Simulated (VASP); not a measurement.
A run of VASP 6.6.1 is set up as follows.

The input INCAR:

```
PREC = Accurate
ENCUT = 520
EDIFF = 1E-7
ISMEAR = -1
SIGMA = 0.05
LREAL = False
LASPH = True
NELM = 80
ALGO = Normal
ISIF = 2
LWAVE = False
LCHARG = False
GGA = PE
NBANDS = 21
```

Contents of KPOINTS:

```
Automatic mesh
0
Gamma
  7 7 4
```

POSCAR

```
Cs2LiP
1.0
    4.6190821800      0.0000000000      0.0000000000
   -2.3095410900      4.0002425100      0.0000000000
    0.0000000000      0.0000000000      7.2787157200
Cs Li P
2 1 1
Direct
    0.3333333300      0.6666666700      0.8827319700
    0.6666666700      0.3333333300      0.3893440100
    0.3333333300      0.6666666700      0.4967400100
    0.6666666700      0.3333333300      0.0031840000
```

Potentials or basis: VASP PAW PBE potentials, release 64 (Cs_sv, Li_sv, P).

The run is started by

```console
$ cat potpaw_PBE.64/Cs_sv/POTCAR potpaw_PBE.64/Li_sv/POTCAR potpaw_PBE.64/P/POTCAR > POTCAR
$ mpirun -np 1 vasp_std > vasp.out
```

(1) What does it give for the band gap on the k mesh?

(2) What does it give for the largest force?

Results:

(1) none (metal or under the smearing width).

(2) 1.460 eV/Å.

Caveat: forces of over 1 eV/Å show positions far from the minimum, so gaps and moduli don't describe the material at rest.

Cost: the PBE single point behind this (4 atoms in its input) needed 37 s of wall time on one MPI rank of Intel Xeon 6975P-C (Granite Rapids). The host was shared with other jobs.
